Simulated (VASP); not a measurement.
VASP ran on this input.

**INCAR**
```
ALGO = Normal
EDIFF = 1E-6
ENCUT = 300
GGA = PE
ISIF = 2
ISMEAR = 0
ISPIN = 2
LASPH = .TRUE.
LCHARG = .FALSE.
LMAXMIX = 4
LORBIT = 11
LREAL = .FALSE.
LWAVE = .FALSE.
MAGMOM = 2*4.0 2*0.0
NELM = 100
PREC = Accurate
SIGMA = 0.136
SYSTEM = FeS
```

### POSCAR
```
FeS
1
    3.4450000000     0.0000000000     0.0000000000
   -1.7225000000     2.9834580000     0.0000000000
    0.0000000000     0.0000000000     5.7630000000
Fe S
2 2
Direct
  0.0000000000   0.0000000000   0.0000000000
  0.0000000000   0.0000000000   0.5000000000
  0.3333330000   0.6666670000   0.2500000000
  0.6666670000   0.3333330000   0.7500000000
```

KPOINTS:
```
Regular mesh
0
gamma
6 6 3
0 0 0
```

POTCAR, in this order: Fe S (PBE.64 set). Program: vasp_std.

### Question
Translate this PBE calculation to Quantum ESPRESSO's pw.x.

### Answer
One equivalent input (not run):
```
&CONTROL
  calculation = 'scf'
  pseudo_dir = './pseudo'
  outdir = './out'
  tprnfor = .true.
  tstress = .true.
/
&SYSTEM
  ibrav = 0
  nat = 4
  ntyp = 2
  ecutwfc = 90
  occupations = 'smearing'
  smearing = 'gaussian'
  degauss = 0.009996
  input_dft = 'pbe'
  nspin = 2
  starting_magnetization(1) = 0.4
/
&ELECTRONS
  conv_thr = 7.3e-08
  electron_maxstep = 100
/
ATOMIC_SPECIES
  Fe 55.845 Fe.upf
  S 32.060 S.upf
CELL_PARAMETERS angstrom
     3.4450000    0.0000000    0.0000000
    -1.7225000    2.9834580    0.0000000
     0.0000000    0.0000000    5.7630000
ATOMIC_POSITIONS crystal
  Fe   0.0000000  0.0000000  0.0000000
  Fe   0.0000000  0.0000000  0.5000000
  S    0.3333330  0.6666670  0.2500000
  S    0.6666670  0.3333330  0.7500000
K_POINTS automatic
  6 6 3 0 0 0
```
What does not carry over: the potentials are each code's own (VASP's PAW set, PseudoDojo norm-conserving files in pw.x), so ENCUT and ecutwfc are chosen apart and not converted; conv_thr bounds pw.x's estimated SCF error, while EDIFF bounds the energy change between steps; starting_magnetization is a fraction of the valence charge and MAGMOM a moment in μB, so they match only roughly.

The structure comes from a measured FeS entry (P6_3/mmc) of the Crystallography Open Database, whose conditions weren't checked. The cell was not relaxed at this level. The k-mesh is coarse (spacing up to 0.36 per Å, 2π included), so the numbers may not be converged in it.
